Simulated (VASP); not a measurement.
A cell of Sn (beta) near equilibrium:

```
Sn
1.0
   -2.96312     2.96312     1.61388
    2.96312    -2.96312     1.61388
    2.96312     2.96312    -1.61388
Sn
2
Direct
  0.25000   0.75000   0.50000
  0.00000   0.00000   0.00000
```

Level of theory: PBE GGA, VASP's PBE PAW potentials (set 64) (plane waves; VASP).

```tsv
run	ΔE (meV/atom)	σxx	σyy	σzz	largest shear component, with its sign (GPa)	largest force (eV/Å)
as it is	0.0	0.03	0.03	0.05	0.00	0.000
after one change	0.4	0.64	-0.57	0.04	0.00	0.023
```
Stress is in GPa, positive when the cell is compressed.

**Question.** Which change was made?
A) atom 2 (Sn) moved by 0.075 Å along z
B) atom 1 (Sn) moved by -0.150 Å along z
C) isotropic strain of -0.5 %
D) atom 2 (Sn) moved by -0.100 Å along z

**Answer.** A, atom 2 (Sn) moved by 0.075 Å along z

The compound is Sn in the beta structure.
